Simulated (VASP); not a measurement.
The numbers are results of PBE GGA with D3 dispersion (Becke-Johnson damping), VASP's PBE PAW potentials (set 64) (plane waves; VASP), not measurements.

VASP ran on this input.

**POSCAR**
```
MoSe2 slab of MoSe2/Co
1
    6.5800000000     0.0000000000     0.0000000000
   -3.2900000000     5.6984470000     0.0000000000
    0.0000000000     0.0000000000    18.3359400000
Mo Se
4 8
Direct
  0.3333330000   0.1666670000   0.5000000000
  0.3333330000   0.6666670000   0.5000000000
  0.8333330000   0.1666670000   0.5000000000
  0.8333330000   0.6666670000   0.5000000000
  0.1666670000   0.3333330000   0.5909670000
  0.1666670000   0.3333330000   0.4090330000
  0.1666670000   0.8333330000   0.5909670000
  0.1666670000   0.8333330000   0.4090330000
  0.6666670000   0.3333330000   0.5909670000
  0.6666670000   0.3333330000   0.4090330000
  0.6666670000   0.8333330000   0.5909670000
  0.6666670000   0.8333330000   0.4090330000
```

KPOINTS:
```
kpoints
0
G
 4 4 1
```

**INCAR**
```
SYSTEM = MoSe2 slab of MoSe2/Co
PREC = Normal; ENCUT = 350; LREAL = Auto
LASPH = T; SYMPREC = 1E-4
EDIFF = 1E-6; NELM = 100; NELMIN = 4
ALGO = Normal; LMAXMIX = 4
ISMEAR = 0; SIGMA = 0.05
GGA = PE; IVDW = 12
LWAVE = F; LCHARG = F; LORBIT = 11
LVHAR = T
DIPOL = 0.5 0.5 0.5
LDIPOL = T; IDIPOL = 3
```

POTCAR, in this order: Mo Se (PBE.64 set). Program: vasp_std. Read from the step before: WAVECAR.

The run wrote:

**OUTCAR**
```
 ion  position               nearest neighbor table
   1  0.333  0.167  0.500-   5 2.53   6 2.53   7 2.53   8 2.53   9 2.53  10 2.53   2 3.29   4 3.29
                             2 3.29   4 3.29   3 3.29   3 3.29
   2  0.333  0.667  0.500-   7 2.53   8 2.53   5 2.53   6 2.53  11 2.53  12 2.53   1 3.29   3 3.29
                             1 3.29   3 3.29   4 3.29   4 3.29
   3  0.833  0.167  0.500-   9 2.53  10 2.53  11 2.53  12 2.53   5 2.53   6 2.53   2 3.29   4 3.29
                             4 3.29   2 3.29   1 3.29   1 3.29
   4  0.833  0.667  0.500-  11 2.53  12 2.53   9 2.53  10 2.53   7 2.53   8 2.53   1 3.29   3 3.29
                             3 3.29   1 3.29   2 3.29   2 3.29
   5  0.167  0.333  0.591-   1 2.53   2 2.53   3 2.53
   6  0.167  0.333  0.409-   1 2.53   2 2.53   3 2.53
   7  0.167  0.833  0.591-   2 2.53   1 2.53   4 2.53
   8  0.167  0.833  0.409-   2 2.53   1 2.53   4 2.53
   9  0.667  0.333  0.591-   3 2.53   4 2.53   1 2.53
  10  0.667  0.333  0.409-   3 2.53   4 2.53   1 2.53
  11  0.667  0.833  0.591-   4 2.53   3 2.53   2 2.53
  12  0.667  0.833  0.409-   4 2.53   3 2.53   2 2.53
  LATTYP: Found a hexagonal cell.
 ALAT       =     6.5800000000
 C/A-ratio  =     2.7866170213
 Subroutine PRICEL returns following result:
  LATTYP: Found a hexagonal cell.
 ALAT       =     3.2900000000
 C/A-ratio  =     5.5732340426
 Subroutine GETGRP returns: Found 12 space group operations
The static configuration has the point symmetry D_3h.
The dynamic configuration has the point symmetry D_3h.
 Subroutine INISYM returns: Found 12 space group operations
 Subroutine IBZKPT returns following result:
 Found      4 irreducible k-points:

 Following reciprocal coordinates:
            Coordinates               Weight
  0.000000  0.000000  0.000000      1.000000
  0.250000  0.000000  0.000000      6.000000
  0.500000  0.000000  0.000000      3.000000
  0.250000  0.250000  0.000000      6.000000
   k-points           NKPTS =      4   k-points in BZ     NKDIM =      4   number of bands    NBANDS=     43
   number of dos      NEDOS =    301   number of ions     NIONS =     12
   total plane-waves  NPLWV =  75600
   dimension x,y,z NGX =    30 NGY =   30 NGZ =   84
   dimension x,y,z NGXF=    60 NGYF=   60 NGZF=  168
   ions per type =               4   8
   PREC   = normal    normal or accurate (medium, high low for compatibility)
   ISTART =      1    job   : 0-new  1-cont  2-samecut
   ICHARG =      0    charge: 1-file 2-atom 10-const
   ISPIN  =      1    spin polarized calculation?
   LNONCOLLINEAR =      F non collinear calculations
   LSORBIT =      F    spin-orbit coupling
   INIWAV =      1    electr: 0-lowe 1-rand  2-diag
   ENCUT  =  350.0 eV  25.72 Ry    5.07 a.u.  10.04 10.04 27.97*2*pi/ulx,y,z
   NELM   =    100;   NELMIN=  4; NELMDL=  0     # of ELM steps
   EDIFF  = 0.1E-05   stopping-criterion for ELM
   LREAL  =      T    real-space projection
   NLSPLINE    = F    spline interpolate recip. space projectors
   LMAXMIX     =    4 max onsite mixed and CHGCAR
   VOSKOWN=      0    Vosko Wilk Nusair interpolation
   EDIFFG = 0.1E-04   stopping-criterion for IOM
   NSW    =      0    number of steps for IOM
   NBLOCK =      1;   KBLOCK =      1    inner block; outer block
   IBRION =     -1    ionic relax: 0-MD 1-quasi-New 2-CG
   NFREE  =      0    steps in history (QN), initial steepest desc. (CG)
   ISIF   =      2    stress and relaxation
   ISYM   =      2    0-nonsym 1-usesym 2-fastsym
   TEIN   =    0.0    initial temperature
   TEBEG  =    0.0;   TEEND  =   0.0 temperature during run
   SMASS  =  -3.00    Nose mass-parameter (am)
   PSTRESS=    0.0 pullay stress
   NELECT =      72.0000    total number of electrons
   EFERMI =   0.00;   METHOD = LEGACY
   ISMEAR =     0;   SIGMA  =   0.05  broadening in eV -4-tet -1-fermi 0-gaus
   IALGO  =     38    algorithm
   LDIAG  =      T    sub-space diagonalisation (order eigenvalues)
   IMIX   =      4    mixing-type and parameters
     AMIX     =   0.40;   BMIX     =  1.00
...
```

OSZICAR:
```
       N       E                     dE             d eps       ncg     rms          rms(c)
DAV:   1    -0.798634429105E+02   -0.79863E+02   -0.26562E-07   312   0.696E-04    0.698E-05
DAV:   2    -0.798634429102E+02    0.30332E-09   -0.22870E-08   224   0.310E-04    0.266E-05
DAV:   3    -0.798634429093E+02    0.93587E-09   -0.75369E-09   208   0.149E-04    0.257E-05
DAV:   4    -0.798634429088E+02    0.46384E-09   -0.28421E-09   208   0.995E-05
   1 F= -.84026399E+02 E0= -.84026399E+02  d E =-.229725E-12
```

### OUTCAR
```
------------------------ aborting loop because EDIFF is reached ----------------------------------------
 Edisp (eV)   -4.16296
  FORCE on cell =-STRESS in cart. coord.  units (eV):
  Direction    XX          YY          ZZ          XY          YZ          ZX
  --------------------------------------------------------------------------------------
  Total      -1.04808    -1.04808     0.38120     0.00000     0.00000     0.00000
  in kB      -2.44241    -2.44241     0.88834     0.00000     0.00000     0.00000
  external pressure =       -1.33 kB  Pullay stress =        0.00 kB
  volume of cell :      687.52
      direct lattice vectors                 reciprocal lattice vectors
     6.580000000  0.000000000  0.000000000     0.151975684  0.087743204  0.000000000
    -3.290000000  5.698447000  0.000000000     0.000000000  0.175486409  0.000000000
     0.000000000  0.000000000 18.335940000     0.000000000  0.000000000  0.054537700
 POSITION                                       TOTAL-FORCE (eV/Angst)
 -----------------------------------------------------------------------------------
      1.64500      0.94974      9.16797        -0.000000     -0.000000     -0.000000
     -0.00000      3.79897      9.16797        -0.000000     -0.000000     -0.000000
      4.93500      0.94974      9.16797        -0.000000     -0.000000     -0.000000
      3.29000      3.79897      9.16797        -0.000000     -0.000000     -0.000000
      0.00000      1.89948     10.83594        -0.000000      0.000000      0.004887
      0.00000      1.89948      7.50000        -0.000000      0.000000     -0.004887
     -1.64500      4.74870     10.83594         0.000000     -0.000000      0.004887
     -1.64500      4.74870      7.50000         0.000000      0.000000     -0.004887
      3.29000      1.89948     10.83594        -0.000000      0.000000      0.004887
      3.29000      1.89948      7.50000         0.000000      0.000000     -0.004887
      1.64500      4.74870     10.83594         0.000000      0.000000      0.004887
      1.64500      4.74870      7.50000         0.000000     -0.000000     -0.004887
 -----------------------------------------------------------------------------------
    total drift:                               -0.009228      0.005328      0.000000
  FREE ENERGIE OF THE ION-ELECTRON SYSTEM (eV)
  ---------------------------------------------------
  free  energy   TOTEN  =       -84.0263990771 eV

  energy  without entropy=      -84.0263990771  energy(sigma->0) =      -84.02639908

 total charge

# of ion       s       p       d       tot
------------------------------------------
    1        0.391   0.529   4.385   5.305
    2        0.391   0.529   4.385   5.305
    3        0.391   0.529   4.385   5.305
    4        0.391   0.529   4.385   5.305
    5        1.478   2.326   0.062   3.866
    6        1.478   2.326   0.062   3.866
    7        1.478   2.326   0.062   3.866
    8        1.478   2.326   0.062   3.866
    9        1.478   2.326   0.062   3.866
   10        1.478   2.326   0.062   3.866
   11        1.478   2.326   0.062   3.866
   12        1.478   2.326   0.062   3.866
--------------------------------------------------
tot         13.391  20.727  18.033  52.150
```
(Selected blocks of OUTCAR.)

The cell is a thin slab with vacuum, built from MoSe2 (2H layered).
